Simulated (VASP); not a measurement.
Level of theory: optB88-vdW, VASP's PBE PAW potentials (set 64) (plane waves; VASP).

A VASP calculation is set up with these files.

**POSCAR**
```
AuZn
1
    3.1872948824    -0.0000000000    -0.0000000000
    0.0000000000     3.1872948824     0.0000000000
    0.0000000000    -0.0000000000     3.1872948824
Zn Au
1 1
Direct
  0.5000000000   0.5000000000   0.5000000000
  0.0000000000   0.0000000000   0.0000000000
```

**KPOINTS**
```
Automatic
0
G
 10 10 10
0 0 0
```

### INCAR
```
SYSTEM = AuZn
PREC = Accurate; ENCUT = 520; LREAL = F
LASPH = T
EDIFF = 1E-6; NELM = 100; ALGO = Normal
LMAXMIX = 6
ISMEAR = 1; SIGMA = 0.1
GGA = BO; LUSE_VDW = T; AGGAC = 0.0
PARAM1 = 0.1833333333; PARAM2 = 0.22
IBRION = 2; NSW = 60; ISIF = 3
EDIFFG = -0.01
LWAVE = F; LCHARG = F
```

POTCAR, in this order: Zn Au (PBE.64 set). Program: vasp_std.

Unless said otherwise, spin-orbit coupling is left out, though it shifts the bands of the heavy elements here.

Task: Estimate the energy per atom (σ→0) and band gap (on the k-mesh).

Result: 
| Property | Result |
|---|---|
| energy per atom (σ→0) | 0.552 eV/atom |
| band gap (on the k-mesh) | none (metal, semimetal or under 0.01 eV) |

**OSZICAR**
```
...
       N       E                     dE             d eps       ncg     rms          rms(c)
DAV:   1     0.110431848538E+01   -0.52543E-03   -0.74430E-03  1701   0.155E+00    0.148E-01
DAV:   2     0.110478043322E+01    0.46195E-03   -0.15946E-03  1918   0.845E-01    0.510E-02
DAV:   3     0.110480830045E+01    0.27867E-04   -0.49347E-05  1750   0.737E-02    0.338E-02
DAV:   4     0.110481873129E+01    0.10431E-04   -0.67202E-06  2344   0.683E-02    0.710E-03
DAV:   5     0.110481977033E+01    0.10390E-05   -0.16714E-06  1080   0.164E-02    0.128E-03
DAV:   6     0.110481971235E+01   -0.57979E-07   -0.13834E-07   882   0.382E-03
   3 F= 0.11048197E+01 E0= 0.11049489E+01  d E =-.178055E-06
```

The compound is AuZn in the CsCl type structure. This run relaxes it. Symmetry was kept, so distortions that lower it aren't found. The start is the result of an earlier pass, so the cell hardly changes. The energy is counted from the PBE reference atoms of the potentials, not from optB88-vdW atoms, so its positive sign doesn't mean that the crystal is unbound. The electron count is odd and the run is not spin-polarised, which forces a metal.
